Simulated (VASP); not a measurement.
These are PBEsol GGA, VASP's PBE PAW potentials (set 64) (plane waves; VASP 6.6.1) values and carry that method's errors.

The input files of a VASP run:

KPOINTS:
```
k-points along high-symmetry lines
12
Line-mode
Reciprocal
  0.000000   0.000000   0.000000 ! GAMMA
  0.000000   0.000000  -0.500000 ! T

  0.000000   0.000000  -0.500000 ! T
 -0.328125   0.328125  -0.500000 ! H_2

 -0.343750   0.328125  -0.187500 ! H_0
  0.000000   0.500000   0.500000 ! L

  0.000000   0.500000   0.500000 ! L
  0.000000   0.000000   0.000000 ! GAMMA

  0.000000   0.000000   0.000000 ! GAMMA
 -0.335937   0.335937   0.000000 ! S_0

 -0.335938   0.328125  -0.343750 ! S_2
 -0.500000   0.000000  -1.000000 ! F

 -0.500000   0.000000  -1.000000 ! F
  0.000000   0.000000   0.000000 ! GAMMA
```

POSCAR:
```
Nb3VN4
1
    0.0000000000     2.1551769869     2.1551769869
    2.1551769869     0.0000000000     2.1551769869
    8.6145872483     8.6145872483     0.0061206992
V N Nb
1 4 3
Direct
  0.0000000000   0.0000000000   0.0000000000
  0.5173720794   0.5173720794   0.1119709404
  0.5068503597   0.5068503597   0.3698622302
  0.4931496403   0.4931496403   0.6301377698
  0.4826279206   0.4826279206   0.8880290596
  0.0118744181   0.0118744181   0.2410941864
  0.0000000000   0.0000000000   0.5000000000
  0.9881255819   0.9881255819   0.7589058136
```

INCAR:
```
SYSTEM  =  Nb3VN4
PREC  =  Accurate; ENCUT  =  520; LREAL  =  F
LASPH  =  T; ICHARG  =  11
EDIFF  =  1E-7; NELM  =  100; ALGO  =  Normal
LMAXMIX  =  4
ISMEAR  =  0; SIGMA  =  0.05
GGA  =  PS
LWAVE  =  F; LCHARG  =  F; LORBIT  =  11
```

POTCAR, in this order: V_sv N Nb_sv (PBE.64 set). Program: vasp_std. Read from the step before: CHGCAR.

The resulting files:

File OUTCAR:
```
 ion  position               nearest neighbor table
   1  0.000  0.000  0.000-   2 2.08   2 2.08   5 2.08   5 2.08   2 2.08   5 2.08   6 2.97   8 2.97
                             8 2.97   6 2.97   8 2.97   6 2.97
   2  0.517  0.517  0.112-   1 2.08   1 2.08   1 2.08   6 2.18   6 2.18   6 2.18
   3  0.507  0.507  0.370-   6 2.18   6 2.18   6 2.18   7 2.18   7 2.18   7 2.18
   4  0.493  0.493  0.630-   8 2.18   8 2.18   8 2.18   7 2.18   7 2.18   7 2.18
   5  0.483  0.483  0.888-   1 2.08   1 2.08   1 2.08   8 2.18   8 2.18   8 2.18
   6  0.012  0.012  0.241-   3 2.18   3 2.18   3 2.18   2 2.18   2 2.18   2 2.18   1 2.97   1 2.97
                             1 2.97
   7  0.000  0.000  0.500-   3 2.18   4 2.18   3 2.18   4 2.18   4 2.18   3 2.18
   8  0.988  0.988  0.759-   4 2.18   4 2.18   4 2.18   5 2.18   5 2.18   5 2.18   1 2.97   1 2.97
                             1 2.97
  LATTYP: Found a trigonal (rhomboedric) cell.
 ALAT       =    10.0982367734
 COS(alpha) =     0.9544514262
 Subroutine PRICEL returns:
 Original cell was already a primitive cell.
 Subroutine GETGRP returns: Found 12 space group operations
The static configuration has the point symmetry D_3d.
The dynamic configuration has the point symmetry D_3d.
 Subroutine INISYM returns: Found 12 space group operations
   k-points           NKPTS =     84   k-points in BZ     NKDIM =     84   number of bands    NBANDS=     43
   number of dos      NEDOS =    301   number of ions     NIONS =      8
   total plane-waves  NPLWV =  55296
   dimension x,y,z NGX =    24 NGY =   24 NGZ =   96
   dimension x,y,z NGXF=    48 NGYF=   48 NGZF=  192
   ions per type =               1   4   3
   PREC   = accura    normal or accurate (medium, high low for compatibility)
   ISTART =      0    job   : 0-new  1-cont  2-samecut
   ICHARG =     11    charge: 1-file 2-atom 10-const
   ISPIN  =      1    spin polarized calculation?
   LNONCOLLINEAR =      F non collinear calculations
   LSORBIT =      F    spin-orbit coupling
   INIWAV =      1    electr: 0-lowe 1-rand  2-diag
   ENCUT  =  520.0 eV  38.22 Ry    6.18 a.u.   5.67  5.67 22.65*2*pi/ulx,y,z
   NELM   =    100;   NELMIN=  2; NELMDL= -5     # of ELM steps
   EDIFF  = 0.1E-06   stopping-criterion for ELM
   LREAL  =      F    real-space projection
   NLSPLINE    = F    spline interpolate recip. space projectors
   LMAXMIX     =    4 max onsite mixed and CHGCAR
   VOSKOWN=      0    Vosko Wilk Nusair interpolation
   EDIFFG = 0.1E-05   stopping-criterion for IOM
   NSW    =      0    number of steps for IOM
   NBLOCK =      1;   KBLOCK =      1    inner block; outer block
   IBRION =     -1    ionic relax: 0-MD 1-quasi-New 2-CG
   NFREE  =      0    steps in history (QN), initial steepest desc. (CG)
   ISIF   =      2    stress and relaxation
   ISYM   =      2    0-nonsym 1-usesym 2-fastsym
   TEIN   =    0.0    initial temperature
   TEBEG  =    0.0;   TEEND  =   0.0 temperature during run
   SMASS  =  -3.00    Nose mass-parameter (am)
   PSTRESS=    0.0 pullay stress
   NELECT =      72.0000    total number of electrons
   EFERMI =   0.00;   METHOD = LEGACY
   ISMEAR =     0;   SIGMA  =   0.05  broadening in eV -4-tet -1-fermi 0-gaus
   IALGO  =     38    algorithm
   LDIAG  =      T    sub-space diagonalisation (order eigenvalues)
   IMIX   =      4    mixing-type and parameters
     AMIX     =   0.40;   BMIX     =  1.00
     AMIX_MAG =   1.60;   BMIX_MAG =  1.00
     AMIN     =   0.10
   GGA     = PS    functional components
   VOSKOWN =     0    Vosko Wilk Nusair interpolation
   LHFCALC =     F    Hartree Fock is set to
   LHFONE  =     F    Hartree Fock one center treatment
   AEXX    =    0.0000 exact exchange contribution
   IVDW    =     0    specifies the selected vdW correction
   LEPSILON=     F    determine dielectric tensor
   LRPA    =     F    only Hartree local field effects (RPA)
  energy-cutoff  :      520.00
  volume of cell :       80.00
      direct lattice vectors                 reciprocal lattice vectors
     0.000000000  2.155176987  2.155176987    -0.232081955  0.231917060  0.232081955
     2.155176987  0.000000000  2.155176987     0.231917060 -0.232081955  0.232081955
     8.614587248  8.614587248  0.006120699     0.058061713  0.058061713 -0.058061713
...
```

### OSZICAR
```
       N       E                     dE             d eps       ncg     rms          rms(c)
DAV:   1     0.953337289964E+03    0.95334E+03   -0.39940E+04  7224   0.184E+03
DAV:   2     0.168084788592E+02   -0.93653E+03   -0.91600E+03  7709   0.698E+02
DAV:   3    -0.755456175474E+02   -0.92354E+02   -0.89580E+02 12104   0.169E+02
DAV:   4    -0.829309585125E+02   -0.73853E+01   -0.71870E+01 11461   0.414E+01
DAV:   5    -0.834965972974E+02   -0.56564E+00   -0.55328E+00 12301   0.105E+01
DAV:   6    -0.835516874052E+02   -0.55090E-01   -0.52074E-01 11704   0.207E+00
DAV:   7    -0.835600909881E+02   -0.84036E-02   -0.76888E-02 12234   0.559E-01
DAV:   8    -0.835631679488E+02   -0.30770E-02   -0.22520E-02 11656   0.164E-01
DAV:   9    -0.835640984161E+02   -0.93047E-03   -0.84504E-03 11018   0.640E-02
DAV:  10    -0.835644640010E+02   -0.36558E-03   -0.34543E-03  7624   0.247E-02
DAV:  11    -0.835645110761E+02   -0.47075E-04   -0.46288E-04  6440   0.984E-03
DAV:  12    -0.835645190503E+02   -0.79742E-05   -0.79583E-05  6384   0.404E-03
DAV:  13    -0.835645210454E+02   -0.19951E-05   -0.19943E-05  6325   0.183E-03
DAV:  14    -0.835645214069E+02   -0.36145E-06   -0.36200E-06  6328   0.922E-04
DAV:  15    -0.835645214828E+02   -0.75923E-07   -0.76179E-07  6266   0.518E-04
   1 F= -.83564521E+02 E0= -.83560856E+02  d E =-.733033E-02
```

OUTCAR:
```
 val. band max:       13.3179134572   @ k =  -0.3509   0.2983  -0.4034

 cond. band min:      13.3275858751   @ k =   0.0000   0.0000  -0.0909



 k-point     1 :       0.0000    0.0000    0.0000
  band No.  band energies     occupation
      1     -51.4972      2.00000
      2     -42.6185      2.00000
      3     -42.5658      2.00000
      4     -42.5222      2.00000
      5     -25.5158      2.00000
      6     -25.3726      2.00000
      7     -25.3726      2.00000
      8     -19.2812      2.00000
      9     -18.9046      2.00000
     10     -18.4996      2.00000
     11     -18.3330      2.00000
     12     -18.3330      2.00000
     13     -18.3008      2.00000
     14     -18.3008      2.00000
     15     -18.2747      2.00000
     16     -18.2747      2.00000
     17      -4.0948      2.00000
     18      -2.8688      2.00000
     19      -2.8460      2.00000
     20      -1.3252      2.00000
     21       4.4314      2.00000
     22       6.7027      2.00000
     23       6.7027      2.00000
     24       6.8923      2.00000
     25       6.9687      2.00000
     26       7.9244      2.00000
     27       7.9244      2.00000
     28       8.0320      2.00000
     29       8.0320      2.00000
     30      10.5563      2.00000
     31      10.5563      2.00000
     32      10.6178      2.00000
     33      11.6464      2.00000
     34      11.7166      2.00000
     35      11.7166      2.00000
     36      12.9793      2.00000
     37      12.9793      2.00000
     38      13.2031      1.99955
     39      13.2711      1.88632
     40      13.2711      1.88629
     41      13.3021      1.51912
     42      13.4784      0.00002
     43      13.4784      0.00002

 k-point     2 :       0.0000    0.0000   -0.0455
  band No.  band energies     occupation
      1     -51.4972      2.00000
      2     -42.6185      2.00000
      3     -42.5658      2.00000
      4     -42.5222      2.00000
      5     -25.5158      2.00000
      6     -25.3726      2.00000
...
```

The density is held fixed in this step, so its total energy and stress have no physical meaning. The system is a metal: the printed band edges are only sampled levels on either side of the Fermi level, not the edges of a gap. That Fermi level and the occupations come from the k-points along the lines, not from a uniform mesh.

The structure was generated: Nb3VN4 was put into an ordered model structure (R-3m), which need not be its known phase. It was relaxed first. The run is not spin-polarised, so no magnetic state was tried.
